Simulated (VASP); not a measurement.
Level of theory: r2SCAN meta-GGA, VASP's PBE PAW potentials (set 64) (plane waves; VASP 6.6.1).

Input for VASP

INCAR:
```
ALGO  =  Normal
EDIFF  =  1E-6
EDIFFG  =  -0.02
ENCUT  =  520
IBRION  =  2
ISIF  =  3
ISMEAR  =  1
LASPH  =  .TRUE.
LCHARG  =  .FALSE.
LMIXTAU  =  .TRUE.
LREAL  =  .FALSE.
LWAVE  =  .FALSE.
METAGGA  =  R2SCAN
NELM  =  100
NSW  =  60
PREC  =  Accurate
SIGMA  =  0.1
SYSTEM  =  F
```

File POSCAR:
```
F
1
    4.1542859044     0.0000000000     0.0000000000
    0.0000000000     4.1542859044     0.0000000000
    0.0000000000     0.0000000000     4.1542859044
F
8
Direct
  1.0000000000   0.0000000000   0.0000000000
  0.5000000000   0.5000000000   0.5000000000
  0.2500000000   0.5000000000   0.0000000000
  0.0000000000   0.7500000000   0.5000000000
  0.7500000000   0.5000000000   1.0000000000
  0.0000000000   0.2500000000   0.5000000000
  0.5000000000   0.0000000000   0.7500000000
  0.5000000000   0.0000000000   0.2500000000
```

### KPOINTS
```
Automatic mesh
0
Gamma
7 7 7
0 0 0
```

POTCAR, in this order: F (PBE.64 set). Program: vasp_std.

Question: What does the run give for the energy per atom (σ→0), volume per atom, band gap (on the k-mesh)?

Answer: 
```json
{
 "energy per atom (σ→0)": "-1.989 eV/atom",
 "band gap (on the k-mesh)": "none (metal, semimetal or under 0.01 eV)",
 "volume_per_atom": "8.93 Å³/atom"
}
```

**OSZICAR**
```
...
DAV:   1    -0.159110797851E+02   -0.52327E-02   -0.12363E-01  1320   0.271E+00    0.543E-01
DAV:   2    -0.159066125783E+02    0.44672E-02   -0.11475E-02  1320   0.714E-01    0.175E-01
DAV:   3    -0.159060335407E+02    0.57904E-03   -0.21617E-03  1320   0.330E-01    0.364E-02
DAV:   4    -0.159061710048E+02   -0.13746E-03   -0.65914E-05  1326   0.709E-02    0.296E-02
DAV:   5    -0.159059366189E+02    0.23439E-03   -0.15725E-04  1320   0.129E-01    0.767E-03
DAV:   6    -0.159061888205E+02   -0.25220E-03   -0.53040E-05  1320   0.806E-02    0.213E-03
DAV:   7    -0.159061886876E+02    0.13289E-06   -0.10215E-06   691   0.113E-02
   2 F= -.15906189E+02 E0= -.15908404E+02  d E =-.341103E-03
```

This cell is hypothetical, not real fluorine, which consists of F₂ molecules. It started from a Crystallography Open Database entry for F (Pm-3n, a = 6.67 Å) that lists single atoms at the centres of disordered F₂ molecules. Relaxed without the molecules, it shrank to a dense atomic metal, so its energy, volume and missing gap don't describe solid fluorine. The run is not spin-polarized. Symmetry was kept, so distortions that lower it aren't found. The start is the result of an earlier pass.
